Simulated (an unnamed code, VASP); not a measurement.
**One calculation of Li2BeS2, two programs**

Contents of INCAR:

```
SYSTEM = Li2BeS2
PREC = Accurate ; ENCUT = 600
EDIFF = 1E-6 ; ISMEAR = 0
SIGMA = 0.02 ; LREAL = .FALSE.
LASPH = .TRUE. ; NELM = 60
ALGO = Normal ; ISIF = 3
LWAVE = .FALSE. ; LCHARG = .FALSE.
GGA = PE ; IBRION = 2
NSW = 100 ; EDIFFG = -0.01
```

File KPOINTS:

```
Automatic mesh
0
G
  6 6 4
  0 0 0
```

The input POSCAR:

```
Li2BeS2
1.0
    3.7469263100      0.0000000000      0.0000000000
   -1.8734631550      3.2449333706      0.0000000000
    0.0000000000      0.0000000000      6.7492047766
Li Be S
2 1 2
Direct
    0.0000000000      0.0000000000      0.4077637362
    0.3333333333      0.6666666667      0.8050438056
    0.3333333333      0.6666666667      0.1747451065
    0.0000000000      0.0000000000      0.0405135229
    0.3333333333      0.6666666667      0.4688847988
```

Input for the unnamed code:

```yaml
crystal:
  lattice:
    - [3.74692631, 0.0, 0.0]
    - [-1.873463155, 3.2449333706, 0.0]
    - [0.0, 0.0, 6.7492047766]
  atoms:
    - { symbol: Li, position: [0.0, 0.0, 0.4077637362] }
    - { symbol: Li, position: [0.3333333333, 0.6666666667, 0.8050438056] }
    - { symbol: Be, position: [0.3333333333, 0.6666666667, 0.1747451065] }
    - { symbol: S, position: [0.0, 0.0, 0.0405135229] }
    - { symbol: S, position: [0.3333333333, 0.6666666667, 0.4688847988] }
basis:
  ecutwfc: 420
kpoints:
  mp_grid: { grid: [6, 6, 4] }
hamiltonian:
  xc: pbe
scf:
  occupations: { method: gaussian, width: 0.02 }
output:
  forces: true
  stress: true
  eigenvalues: true
  write_density: true
  write_potential: true
  elf: true
  volumetric_format: npy
relax:
  adjacent_minimum: "off"
  f_tol: 0.01
  max_steps: 80
  cell: { stress_tol: 0.05 }
```

Alike in both runs: task relaxation of cell and atoms; functional PBE; k mesh 6 × 6 × 4; occupations gaussian, width 0.02 eV; no spin polarisation.

|  | VASP | unnamed code |
| --- | --- | --- |
| version | VASP 6.6.1 | unnamed code |
| potentials or method | VASP PAW PBE potentials, release 64 (Li_sv, Be, S) | scalar-relativistic, plane waves, PAW |
| plane-wave cutoff (eV) | 600 | 420 |
| valence electrons in the cell | 20 | 20 |

|  | VASP | unnamed code | unnamed code less VASP |
| --- | --- | --- | --- |
| gap on the k mesh at the Fermi level, each at its own relaxed structure (eV) | 2.77 | 2.76 | -0.007 |
| relaxed volume (Å³/atom) | 16.47 | 16.48 | +0.012 |
| relaxed cell length with the largest relative difference (Å) | 6.752 | 6.757 | +0.0046 |

Caveats: the cutoff is under 1.25 times the usual one of these potentials, so pressure, stress and relaxed cells hold a basis-set (Pulay) error (VASP). A k mesh can miss the band edges.

Cost of the runs:

- unnamed code: 28 s of wall time on 1 thread of an Intel Xeon at 2.5 GHz (Skylake/Cascade Lake), started by `dft run input.yaml --threads 1 --pin off --max-ram 2560MiB --backend cpu --events-out ev --progress --plain --runs-dir out`.

Each run was timed once on a shared host, so it is rough. The unnamed code's time covers its whole relaxation, of 4 steps. The unnamed code was a development build.
